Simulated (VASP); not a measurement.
**SiC in VASP: how settings move the PBE single point**

Aim: see what changed inputs do to the PBE single point of SiC (wurtzite), under -1.0 % equal strain in all directions.

The runs shown are made with VASP 6.6.1. PAW datasets, plane waves. Computed at 0 K without zero-point motion; spin polarisation is off.

### Step 1. The system as given

The cell comes from an earlier relaxation with r2SCAN in another program, then strained, with the atoms relaxed again.

The symmetry is P6_3mc (No. 186, hexagonal); a = 3.045 Å, c = 4.998 Å in the conventional setting, 10.03 Å³ an atom. Si has 4 C at 1.86–1.88 Å; C has 4 Si at 1.86–1.88 Å.

The structure in full:

```cif
data_structure
_symmetry_space_group_name_H-M 'P 1'
_symmetry_Int_Tables_number 1
_cell_length_a 3.0446
_cell_length_b 3.0446
_cell_length_c 4.9976
_cell_angle_alpha 90.000
_cell_angle_beta 90.000
_cell_angle_gamma 120.000
_cell_volume 40.12
loop_
_atom_site_label
_atom_site_type_symbol
_atom_site_fract_x
_atom_site_fract_y
_atom_site_fract_z
_atom_site_occupancy
Si1 Si 0.33333 0.66667 0.99960 1
Si2 Si 0.66667 0.33333 0.49960 1
C1 C 0.33333 0.66667 0.37540 1
C2 C 0.66667 0.33333 0.87540 1
```

### Step 2. The reference run

INCAR reads:

```
ENCUT = 520.000000
SIGMA = 0.020000
EDIFF = 1.00e-07
GGA = PE
PREC = Accurate
IBRION = -1
ISIF = 2
ISMEAR = -1
NBANDS = 16
NELM = 120
NSW = 0
LASPH = .TRUE.
LCHARG = .TRUE.
LELF = .TRUE.
LWAVE = .FALSE.
LREAL = .FALSE.
```

KPOINTS reads:

```
KPOINTS created by Atomic Simulation Environment
0
Gamma
12 12 6
0 0 0
```

POSCAR reads:

```
Si C
 1.0000000000000000
     3.0446026768352743    0.0000000000000000    0.0000000000000000
    -1.5223013384176372    2.6367032625694513    0.0000000000000000
     0.0000000000000000    0.0000000000000000    4.9976270101000004
 Si  C
   2   2
Cartesian
 -0.0000000000000000  1.7578021750463011 -0.0019828898376852
  1.5223013384176367  0.8789010875231505  2.4968306152123150
 -0.0000000000000000  1.7578021750463011  1.8760930186251852
  1.5223013384176367  0.8789010875231505  4.3749065236751852
```

A file KPOINTS_OPT adds named points for the levels; it doesn't enter the self-consistent loop.

Potentials: the recommended PBE PAW datasets, 16 valence electrons.

Started as:

```console
$ mpirun -np 1 vasp_std
```

The closing lines of the self-consistent loop in OSZICAR:

```text
DAV:  12    -0.300491798768E+02   -0.10065E-05   -0.60119E-06  3152   0.155E-02    0.388E-03
DAV:  13    -0.300491803503E+02   -0.47349E-06   -0.45621E-07  3048   0.438E-03    0.261E-03
DAV:  14    -0.300491803501E+02    0.21964E-09   -0.20455E-08  1696   0.993E-04
   1 F= -.30049180E+02 E0= -.30049180E+02  d E =-.170917E-10
```

Run time: 44 s. Hardware: 1 MPI rank of Intel Xeon Platinum 8488C, shared host; peak memory 0.2 GiB.

It gives: energy (σ→0) -30.0492 eV, pressure 10.69 GPa, gap on the mesh 2.22 eV.

### Step 3. Altered input 1

INCAR reads:

```
ENCUT = 520.000000
SIGMA = 0.020000
EDIFF = 1.00e-07
GGA = PE
IBRION = -1
ISIF = 2
ISMEAR = -1
NBANDS = 16
NELM = 120
NSW = 0
LASPH = .TRUE.
LCHARG = .FALSE.
LWAVE = .FALSE.
LREAL = .FALSE.
ALGO = Conjugate
PREC = Single
```

KPOINTS is that of step 2.

POSCAR is that of step 2.

Started as:

```console
$ mpirun -np 1 vasp_std
```

Standard output, without the iteration lines:

```text
POSCAR found type information on POSCAR SiC
 POSCAR found :  2 types and       4 ions
 LDA part: xc-table for (Slater+PW92), standard interpolation
 POSCAR, INCAR and KPOINTS ok, starting setup
 FFT: planning ... GRIDC
 FFT: planning ... GRID_SOFT
 FFT: planning ... GRID
 WAVECAR not read
 entering main loop
 gam= 0.000 g(H,U,f)=  0.934E+01 0.657E+01 0.187E-12 ort(H,U,f) = 0.000E+00 0.000E+00 0.000E+00
 gam= 0.000 trial= 0.400  step=  0.6037 mean=  0.4000
 gam= 0.027 g(H,U,f)=  0.266E+00 0.160E+00 0.424E-14 ort(H,U,f) =-0.698E+00 0.107E+01 0.261E-13
 gam= 0.027 trial= 0.420  step=  1.0902 mean=  0.4204
 gam= 0.098 g(H,U,f)=  0.392E-01 0.263E-02 0.473E-12 ort(H,U,f) =-0.178E-01 0.153E-01 0.415E-11
 gam= 0.098 trial= 0.487  step=  0.9606 mean=  0.4874
 gam= 0.082 g(H,U,f)=  0.297E-02 0.467E-03 0.246E-16 ort(H,U,f) =-0.179E-02 0.179E-02 0.518E-16
 gam= 0.082 trial= 0.535  step=  0.9478 mean=  0.5347
 gam= 0.088 g(H,U,f)=  0.263E-03 0.381E-04 0.113E-16 ort(H,U,f) =-0.804E-04 0.988E-04 0.277E-16
 gam= 0.088 trial= 0.576  step=  0.9771 mean=  0.5760
 gam= 0.106 g(H,U,f)=  0.271E-04 0.474E-05 0.130E-17 ort(H,U,f) =-0.104E-04 0.155E-04 0.516E-17
 gam= 0.106 trial= 0.616  step=  0.9693 mean=  0.6161
 gam= 0.092 g(H,U,f)=  0.261E-05 0.299E-06 0.169E-18 ort(H,U,f) =-0.166E-06 0.141E-05 0.698E-18
 gam= 0.092 trial= 0.651  step=  0.9730 mean=  0.6514
 gam= 0.071 g(H,U,f)=  0.184E-06 0.215E-07 0.172E-19 ort(H,U,f) = 0.716E-07 0.105E-06 0.730E-19
 gam= 0.071 trial= 0.684  step=  1.2218 mean=  0.6836
 gam= 0.000 g(H,U,f)=  0.347E-07 0.237E-08 0.578E-21 ort(H,U,f) =-0.595E-07 0.491E-08 0.378E-20
 gam= 0.000 trial= 0.737  step=  0.5717 mean=  0.7374
 gam= 0.000 g(H,U,f)=  0.398E-08 0.517E-09 0.356E-21 ort(H,U,f) = 0.106E-07 0.893E-09 0.450E-21
 gam= 0.000 trial= 0.721  step=  0.2720 mean=  0.7208
 final diagonalization occupied
```

OSZICAR:

```text
N       E                     dE             d eps       ncg     rms           ort
DAV:   1     0.240681484758E+02    0.24068E+02   -0.86541E+03  1216   0.966E+02
DAV:   2    -0.314863709065E+02   -0.55555E+02   -0.50839E+02  1216   0.158E+02
DAV:   3    -0.339338521913E+02   -0.24475E+01   -0.24382E+01  1216   0.302E+01
DAV:   4    -0.339512450271E+02   -0.17393E-01   -0.17390E-01  1216   0.311E+00
DAV:   5    -0.339514083068E+02   -0.16328E-03   -0.16328E-03  1216   0.287E-01
SDA:   6    -0.249498501549E+02    0.90016E+01   -0.16328E-03  1216   0.159E+02   0.000E+00
CGA:   7    -0.297902187598E+02   -0.48404E+01   -0.48016E+01  1216   0.426E+00   0.368E+00
CGA:   8    -0.300275398235E+02   -0.23732E+00   -0.23766E+00  1216   0.419E-01  -0.250E-02
CGA:   9    -0.300475345683E+02   -0.19995E-01   -0.19993E-01  1216   0.344E-02   0.784E-05
CGA:  10    -0.300491682711E+02   -0.16337E-02   -0.16300E-02  1216   0.302E-03   0.184E-04
CGA:  11    -0.300493173886E+02   -0.14912E-03   -0.14809E-03  1216   0.318E-04   0.511E-05
CGA:  12    -0.300493332853E+02   -0.15897E-04   -0.15678E-04  1216   0.291E-05   0.124E-05
CGA:  13    -0.300493347855E+02   -0.15002E-05   -0.14718E-05  1216   0.206E-06   0.177E-06
SDA:  14    -0.300493349042E+02   -0.11868E-06   -0.13339E-06  1216   0.371E-07  -0.546E-07
SDA:  15    -0.300493349138E+02   -0.96568E-08   -0.10602E-07  1216   0.450E-08   0.115E-07
   1 F= -.30049335E+02 E0= -.30049335E+02  d E =-.135111E-10
```

OUTCAR, selected sections:

```text
k-points           NKPTS =     76   k-points in BZ     NKDIM =     76   number of bands    NBANDS=     16

   NELECT =      16.0000    total number of electrons

   dimension x,y,z NGX =    24 NGY =   24 NGZ =   40
   dimension x,y,z NGXF=    24 NGYF=   24 NGZF=   40

  energy-cutoff  :      520.00
  volume of cell :       40.12
      direct lattice vectors                 reciprocal lattice vectors
     3.044602677  0.000000000  0.000000000     0.328450082  0.189630743  0.000000000
    -1.522301338  2.636703263  0.000000000     0.000000000  0.379261487  0.000000000
     0.000000000  0.000000000  4.997627010     0.000000000  0.000000000  0.200094965

 k-points in reciprocal lattice and weights: KPOINTS created by Atomic Simulation Env
   0.00000000  0.00000000  0.00000000       0.001
   0.08333333 -0.00000000  0.00000000       0.007
   0.16666667 -0.00000000  0.00000000       0.007
   0.25000000 -0.00000000  0.00000000       0.007
   0.33333333 -0.00000000  0.00000000       0.007
   0.41666667  0.00000000  0.00000000       0.007
   0.50000000 -0.00000000  0.00000000       0.003
   0.08333333  0.08333333  0.00000000       0.007
[... 68 more k-points ...]

 E-fermi :   8.9884

 k-point     1 :       0.0000    0.0000    0.0000
  band No.  band energies     occupation
      1      -7.2052      2.00000
      2      -3.5247      2.00000
      3      -0.2654      2.00000
      4       7.2808      2.00000
      5       7.2808      2.00000
      6       8.4958      2.00000
      7       8.6108      2.00000
      8       8.6109      2.00000
      9      13.6769      0.00000
     10      15.1382      0.00000
     11      15.4615      0.00000
     12      15.4615      0.00000
     13      16.6216      0.00000
     14      17.7838      0.00000
     15      17.7838      0.00000
     16      20.1933      0.00000

 k-point     2 :       0.0833   -0.0000    0.0000
  band No.  band energies     occupation
      1      -7.0817      2.00000
      2      -3.4194      2.00000
      3      -0.1504      2.00000
      4       6.5895      2.00000
      5       7.0636      2.00000
      6       8.1517      2.00000
      7       8.4191      2.00000
      8       8.5460      2.00000
      9      14.0688      0.00000
     10      15.0234      0.00000
     11      15.5724      0.00000
     12      15.7213      0.00000
     13      16.8027      0.00000
     14      17.5057      0.00000
     15      18.0871      0.00000
     16      19.6389      0.00000

 k-point     3 :       0.1667   -0.0000    0.0000
  band No.  band energies     occupation
      1      -6.7143      2.00000
      2      -3.1126      2.00000
      3       0.1865      2.00000
      4       5.0746      2.00000
      5       6.5741      2.00000
      6       7.0363      2.00000
      7       8.1342      2.00000
      8       8.3260      2.00000
      9      13.6382      0.00000
     10      15.6108      0.00000
     11      15.9111      0.00000
     12      16.1852      0.00000
     13      16.2723      0.00000
     14      17.9396      0.00000
     15      18.3586      0.00000
     16      18.7072      0.00000

[... the tables of k-points 4 to 76 left out ...]

  Total        2.7078931      2.7078931      2.6219603      0.0000000      0.0000000      0.0000000
  in kB      108.1400016    108.1400016    104.7082688      0.0000000      0.0000000      0.0000000
  external PRESSURE =     106.9960906 kB  Pullay stress =       0.0000000 kB

 POSITION                                       TOTAL-FORCE (eV/Angst)
 -----------------------------------------------------------------------------------
      0.00000      1.75780      4.99564        -0.000000      0.000000      0.006557
      1.52230      0.87890      2.49683         0.000000     -0.000000      0.006557
      0.00000      1.75780      1.87609         0.000000      0.000000     -0.006557
      1.52230      0.87890      4.37491         0.000000      0.000000     -0.006557
 -----------------------------------------------------------------------------------
    total drift:                               -0.000000     -0.000001     -0.000402

  FREE ENERGIE OF THE ION-ELECTRON SYSTEM (eV)
  ---------------------------------------------------
  free  energy   TOTEN  =       -30.0493349138 eV

  energy  without entropy=      -30.0493349138  energy(sigma->0) =      -30.04933491
```

It took 30 s on 1 MPI rank of Intel Xeon Platinum 8488C, shared host; peak memory 0.18 GiB.

Changed: ALGO = Conjugate, PREC = Single. VASP runs to the end. Against the reference the energy moves by less than 0.1 meV/atom.

### Step 4. Altered input 2

INCAR: that of step 2 with these lines changed.

```diff
@@ -12,5 +12,7 @@
 LASPH = .TRUE.
-LCHARG = .TRUE.
-LELF = .TRUE.
+LCHARG = .FALSE.
 LWAVE = .FALSE.
 LREAL = .FALSE.
+ALGO = Damped
+TIME = 0.5
+NELECT = 16.5
```

KPOINTS is that of step 2.

POSCAR is that of step 2.

Started as:

```console
$ mpirun -np 1 vasp_std
```

Printed to the terminal (iteration lines stand in OSZICAR):

```text
POSCAR found type information on POSCAR SiC
 POSCAR found :  2 types and       4 ions
 LDA part: xc-table for (Slater+PW92), standard interpolation
 POSCAR, INCAR and KPOINTS ok, starting setup
 FFT: planning ... GRIDC
 FFT: planning ... GRID_SOFT
 FFT: planning ... GRID
 WAVECAR not read
 entering main loop
 final diagonalization occupied
```

OSZICAR:

```text
N       E                     dE             d eps       ncg     rms           ort
DAV:   1     0.745872171469E+02    0.74587E+02   -0.82087E+03  1216   0.995E+02
DAV:   2    -0.144712733091E+02   -0.89058E+02   -0.79506E+02  1216   0.206E+02
DAV:   3    -0.260756371766E+02   -0.11604E+02   -0.10937E+02  1216   0.691E+01
DAV:   4    -0.277758675402E+02   -0.17002E+01   -0.16434E+01  1216   0.273E+01
DAV:   5    -0.280789348013E+02   -0.30307E+00   -0.29559E+00  1216   0.998E+00
SDA:   6    -0.189959241468E+02    0.90830E+01   -0.80705E+01  1216   0.161E+02   0.000E+00
DMP:   7    -0.237205635650E+02   -0.47246E+01   -0.90181E+00  1216   0.848E+00   0.287E+01
DMP:   8    -0.238383049464E+02   -0.11774E+00   -0.27683E+00  1216   0.990E+00  -0.131E+01
DMP:   9    -0.240345695122E+02   -0.19626E+00   -0.25757E+00  1216   0.440E+00   0.227E+00
DMP:  10    -0.241687553530E+02   -0.13419E+00   -0.19353E-01  1216   0.323E-01   0.193E-01
DMP:  11    -0.241686156697E+02    0.13968E-03   -0.17466E-01  1216   0.481E-01  -0.395E-01
DMP:  12    -0.241805739714E+02   -0.11958E-01   -0.84678E-02  1216   0.126E-01   0.130E-01
DMP:  13    -0.241844332093E+02   -0.38592E-02   -0.54450E-03  1216   0.159E-02  -0.151E-02
DMP:  14    -0.241845197505E+02   -0.86541E-04   -0.87261E-03  1216   0.200E-02  -0.758E-03
DMP:  15    -0.241850970487E+02   -0.57730E-03   -0.26503E-03  1216   0.344E-03   0.559E-03
DMP:  16    -0.241852019535E+02   -0.10490E-03   -0.16082E-04  1216   0.692E-04  -0.111E-03
DMP:  17    -0.241852061641E+02   -0.42107E-05   -0.34694E-04  1216   0.746E-04  -0.157E-04
DMP:  18    -0.241852285968E+02   -0.22433E-04   -0.85390E-05  1216   0.105E-04   0.196E-04
DMP:  19    -0.241852318119E+02   -0.32151E-05   -0.83773E-06  1216   0.326E-05  -0.476E-05
DMP:  20    -0.241852322858E+02   -0.47389E-06   -0.13963E-05  1216   0.277E-05   0.571E-07
DMP:  21    -0.241852331497E+02   -0.86393E-06   -0.28387E-06  1216   0.330E-06   0.712E-06
DMP:  22    -0.241852332282E+02   -0.78451E-07   -0.37680E-07  1216   0.138E-06  -0.188E-06
   1 F= -.24185233E+02 E0= -.24184507E+02  d E =-.145302E-02
```

From OUTCAR:

```text
k-points           NKPTS =     76   k-points in BZ     NKDIM =     76   number of bands    NBANDS=     16

   NELECT =      16.5000    total number of electrons

   dimension x,y,z NGX =    24 NGY =   24 NGZ =   40
   dimension x,y,z NGXF=    48 NGYF=   48 NGZF=   80

  energy-cutoff  :      520.00
  volume of cell :       40.12
      direct lattice vectors                 reciprocal lattice vectors
     3.044602677  0.000000000  0.000000000     0.328450082  0.189630743  0.000000000
    -1.522301338  2.636703263  0.000000000     0.000000000  0.379261487  0.000000000
     0.000000000  0.000000000  4.997627010     0.000000000  0.000000000  0.200094965

 k-points in reciprocal lattice and weights: KPOINTS created by Atomic Simulation Env
   0.00000000  0.00000000  0.00000000       0.001
   0.08333333 -0.00000000  0.00000000       0.007
   0.16666667 -0.00000000  0.00000000       0.007
   0.25000000 -0.00000000  0.00000000       0.007
   0.33333333 -0.00000000  0.00000000       0.007
   0.41666667  0.00000000  0.00000000       0.007
   0.50000000 -0.00000000  0.00000000       0.003
   0.08333333  0.08333333  0.00000000       0.007
[... 68 more k-points ...]

 E-fermi :  11.9904

 k-point     1 :       0.0000    0.0000    0.0000
  band No.  band energies     occupation
      1      -7.3685      2.00000
      2      -3.6777      2.00000
      3      -0.4305      2.00000
      4       7.1367      2.00000
      5       7.1367      2.00000
      6       8.3619      2.00000
      7       8.4640      2.00000
      8       8.4640      2.00000
      9      13.4905      0.00000
     10      14.9291      0.00000
     11      15.3067      0.00000
     12      15.3103      0.00000
     13      16.4626      0.00000
     14      17.6374      0.00000
     15      17.6697      0.00000
     16      19.9729      0.00000

 k-point     2 :       0.0833   -0.0000    0.0000
  band No.  band energies     occupation
      1      -7.2447      2.00000
      2      -3.5722      2.00000
      3      -0.3147      2.00000
      4       6.4411      2.00000
      5       6.9185      2.00000
      6       8.0033      2.00000
      7       8.2847      2.00000
      8       8.3996      2.00000
      9      13.8848      0.00000
     10      14.8200      0.00000
     11      15.4125      0.00000
     12      15.6249      0.00000
     13      16.6454      0.00000
     14      17.6576      0.00000
     15      18.1181      0.00000
     16      19.5078      0.00000

 k-point     3 :       0.1667   -0.0000    0.0000
  band No.  band energies     occupation
      1      -6.8765      2.00000
      2      -3.2648      2.00000
      3       0.0249      2.00000
      4       4.9187      2.00000
      5       6.4273      2.00000
      6       6.8838      2.00000
      7       8.0011      2.00000
      8       8.1799      2.00000
      9      13.4414      0.00000
     10      15.4189      0.00000
     11      15.7216      0.00000
     12      16.0345      0.00000
     13      16.1330      0.00000
     14      17.7395      0.00000
     15      18.4238      0.00000
     16      18.8753      0.00000

[... the tables of k-points 4 to 76 left out ...]

  Total        8.8896752      8.8896752      9.1458113      0.0000000      0.0000000      0.0000000
  in kB      355.0101369    355.0101369    365.2389608      0.0000000      0.0000000      0.0000000
  external PRESSURE =     358.4197449 kB  Pullay stress =       0.0000000 kB

 POSITION                                       TOTAL-FORCE (eV/Angst)
 -----------------------------------------------------------------------------------
      0.00000      1.75780      4.99564        -0.000000      0.000000      0.453240
      1.52230      0.87890      2.49683         0.000000     -0.000000      0.453240
      0.00000      1.75780      1.87609         0.000000     -0.000000     -0.453240
      1.52230      0.87890      4.37491         0.000000     -0.000000     -0.453240
 -----------------------------------------------------------------------------------
    total drift:                                0.000000      0.000000     -0.000104

  FREE ENERGIE OF THE ION-ELECTRON SYSTEM (eV)
  ---------------------------------------------------
  free  energy   TOTEN  =       -24.1852332282 eV

  energy  without entropy=      -24.1837802110  energy(sigma->0) =      -24.18450672
```

It took 51 s on 1 MPI rank of Intel Xeon Platinum 8488C, shared host; peak memory 0.21 GiB.

Changed: ALGO = Damped, TIME = 0.5, NELECT = 16.5. VASP runs to the end. Its total energy is on another scale than the reference's; the pressure goes from 10.7 to 35.8 GPa. The pressure of a charged cell depends on the background and is no physical response. The cell is charged, with a uniform background to balance it.

(Continued in part 2 of 2.)
